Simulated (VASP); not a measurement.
Level of theory: PBEsol GGA, VASP's PBE PAW potentials (set 64) (plane waves; VASP 6.6.1).

A VASP calculation is set up with these files.

### INCAR
```
ALGO=Normal
EDIFF=1E-6
EDIFFG=-0.01
ENCUT=620
GGA=PS
IBRION=2
ISIF=3
ISMEAR=0
LASPH=.TRUE.
LATTICE_CONSTRAINTS=.FALSE. .FALSE. .TRUE.
LCHARG=.FALSE.
LREAL=.FALSE.
LWAVE=.FALSE.
NELM=100
NSW=30
PREC=Accurate
SIGMA=0.05
SYSTEM=C
```

**KPOINTS**
```
Automatic mesh
0
Gamma
6 9 9
0 0 0
```

**POSCAR**
```
C
1.0
  3.6273661725   0.0000000000   0.0000000000
  0.0000000000   2.5654707261   0.0000000000
  0.0000000000   0.0000000000   2.4749247004
C
4
Cartesian
  0.0000000000   0.0000000000   0.0000000000
  0.9068415431   0.0000000000   1.2374623502
  1.8136830862   1.2827353631   1.2374623502
  2.7205246294   1.2827353631   0.0000000000
```

POTCAR, in this order: C (PBE.64 set). Program: vasp_std.

The resulting files:

### OSZICAR
```
       N       E                     dE             d eps       ncg     rms          rms(c)
DAV:   1     0.364750012097E+02    0.36475E+02   -0.97982E+03  2400   0.152E+03
DAV:   2    -0.370409051769E+02   -0.73516E+02   -0.68079E+02  3380   0.228E+02
DAV:   3    -0.396724195149E+02   -0.26315E+01   -0.26144E+01  3128   0.411E+01
DAV:   4    -0.396996501927E+02   -0.27231E-01   -0.27195E-01  3084   0.437E+00
DAV:   5    -0.397000573641E+02   -0.40717E-03   -0.40703E-03  3020   0.512E-01    0.772E+00
DAV:   6    -0.387567044554E+02    0.94335E+00   -0.62492E-01  2716   0.624E+00    0.455E+00
DAV:   7    -0.384275257869E+02    0.32918E+00   -0.71927E-01  2712   0.685E+00    0.923E-01
DAV:   8    -0.384281502625E+02   -0.62448E-03   -0.13038E-02  3028   0.986E-01    0.368E-02
DAV:   9    -0.384281877650E+02   -0.37502E-04   -0.11707E-04  2848   0.107E-01    0.242E-02
DAV:  10    -0.384282042546E+02   -0.16490E-04   -0.11091E-05  2948   0.345E-02    0.323E-03
DAV:  11    -0.384282038501E+02    0.40454E-06   -0.46890E-07  2044   0.610E-03
   1 F= -.38428204E+02 E0= -.38428204E+02  d E =-.384282E+02
       N       E                     dE             d eps       ncg     rms          rms(c)
DAV:   1    -0.384494774502E+02   -0.21273E-01   -0.22781E+00  2820   0.146E+01    0.923E-01
DAV:   2    -0.384347572755E+02    0.14720E-01   -0.67486E-02  2900   0.240E+00    0.588E-01
DAV:   3    -0.384254231605E+02    0.93341E-02   -0.18833E-02  2864   0.135E+00    0.561E-02
DAV:   4    -0.384255056033E+02   -0.82443E-04   -0.14520E-03  2864   0.332E-01    0.480E-02
DAV:   5    -0.384254837044E+02    0.21899E-04   -0.40073E-05  2916   0.625E-02    0.523E-03
DAV:   6    -0.384254838586E+02   -0.15422E-06   -0.28688E-06  2692   0.155E-02
   2 F= -.38425484E+02 E0= -.38425484E+02  d E =0.271999E-02
       N       E                     dE             d eps       ncg     rms          rms(c)
DAV:   1    -0.384487052713E+02   -0.23222E-01   -0.63644E-01  2840   0.783E+00    0.492E-01
DAV:   2    -0.384445862409E+02    0.41190E-02   -0.17664E-02  2840   0.126E+00    0.308E-01
DAV:   3    -0.384420661832E+02    0.25201E-02   -0.50074E-03  2904   0.699E-01    0.293E-02
DAV:   4    -0.384420887173E+02   -0.22534E-04   -0.37716E-04  2796   0.171E-01    0.256E-02
DAV:   5    -0.384420844522E+02    0.42651E-05   -0.10862E-05  2892   0.328E-02    0.359E-03
DAV:   6    -0.384420843385E+02    0.11371E-06   -0.80154E-07  1644   0.863E-03
   3 F= -.38442084E+02 E0= -.38442084E+02  d E =-.138805E-01
       N       E                     dE             d eps       ncg     rms          rms(c)
DAV:   1    -0.384420846250E+02   -0.17277E-06   -0.20408E-04  2836   0.140E-01    0.887E-03
DAV:   2    -0.384420833346E+02    0.12904E-05   -0.60541E-06  2920   0.228E-02    0.560E-03
DAV:   3    -0.384420825434E+02    0.79120E-06   -0.16243E-06  1816   0.129E-02
   4 F= -.38442083E+02 E0= -.38442083E+02  d E =-.138787E-01
       N       E                     dE             d eps       ncg     rms          rms(c)
DAV:   1    -0.384413177259E+02    0.76561E-03   -0.13684E-01  2576   0.356E+00    0.529E-02
DAV:   2    -0.384414341614E+02   -0.11644E-03   -0.14211E-03  3028   0.338E-01    0.356E-02
DAV:   3    -0.384414194880E+02    0.14673E-04   -0.37869E-05  2760   0.572E-02    0.490E-03
DAV:   4    -0.384414194016E+02    0.86381E-07   -0.14288E-06  2172   0.116E-02
   5 F= -.38441419E+02 E0= -.38441419E+02  d E =0.663142E-03
       N       E                     dE             d eps       ncg     rms          rms(c)
DAV:   1    -0.384423182309E+02   -0.89874E-03   -0.57362E-02  2584   0.230E+00    0.346E-02
DAV:   2    -0.384423663156E+02   -0.48085E-04   -0.59059E-04  3032   0.218E-01    0.229E-02
DAV:   3    -0.384423603816E+02    0.59341E-05   -0.15131E-05  2776   0.363E-02    0.310E-03
DAV:   4    -0.384423604207E+02   -0.39112E-07   -0.55427E-07  1844   0.732E-03
   6 F= -.38442360E+02 E0= -.38442360E+02  d E =-.277877E-03
```

### OUTCAR
```
------------------------ aborting loop because EDIFF is reached ----------------------------------------
  FORCE on cell =-STRESS in cart. coord.  units (eV):
  Direction    XX          YY          ZZ          XY          YZ          ZX
  --------------------------------------------------------------------------------------
  Total       -3.3191668     -3.5875407      0.0261899      0.0000000      0.0000000      0.0000000
  in kB     -227.9815008   -246.4151281      1.7988918      0.0000000      0.0000000      0.0000000
  external PRESSURE =    -157.5325790 kB  Pullay stress =       0.0000000 kB
  volume of cell :       23.33
      direct lattice vectors                 reciprocal lattice vectors
     3.627366172  0.000000000  0.000000000     0.275682121  0.000000000  0.000000000
     0.000000000  2.565470726  0.000000000     0.000000000  0.389792014  0.000000000
     0.000000000  0.000000000  2.506580095     0.000000000  0.000000000  0.398949949
 POSITION                                       TOTAL-FORCE (eV/Angst)
 -----------------------------------------------------------------------------------
      3.62676      0.00000      0.00000        -0.002219     -0.000000      0.000000
      0.90745      0.00000      1.25329         0.002219     -0.000000     -0.000000
      1.81307      1.28274      1.25329        -0.002219     -0.000000      0.000000
      2.72114      1.28274      0.00000         0.002219      0.000000     -0.000000
 -----------------------------------------------------------------------------------
    total drift:                               -0.000000      0.000000      0.000000
  FREE ENERGIE OF THE ION-ELECTRON SYSTEM (eV)
  ---------------------------------------------------
  free  energy   TOTEN  =       -38.4423604207 eV

  energy  without entropy=      -38.4423604207  energy(sigma->0) =      -38.44236042

 reached required accuracy - stopping structural energy minimisation
```
(Selected blocks of OUTCAR.)

### CONTCAR
```
C
   1.00000000000000
     3.6273661724999999    0.0000000000000000    0.0000000000000000
     0.0000000000000000    2.5654707261000000    0.0000000000000000
     0.0000000000000000    0.0000000000000000    2.5065800945965098
  C
     4
Direct
     0.9998315221965974    0.0000000000000000    0.0000000000000000
     0.2501684778034027    0.0000000000000000    0.5000000000000000
     0.4998315221965973    0.5000000000000000    0.5000000000000000
     0.7501684778034027    0.5000000000000000    0.0000000000000000
```

The compound is C in the diamond structure. This cell is a film held at an in-plane strain of +2 % and +2 %. Symmetry was kept, so distortions that lower it aren't found.
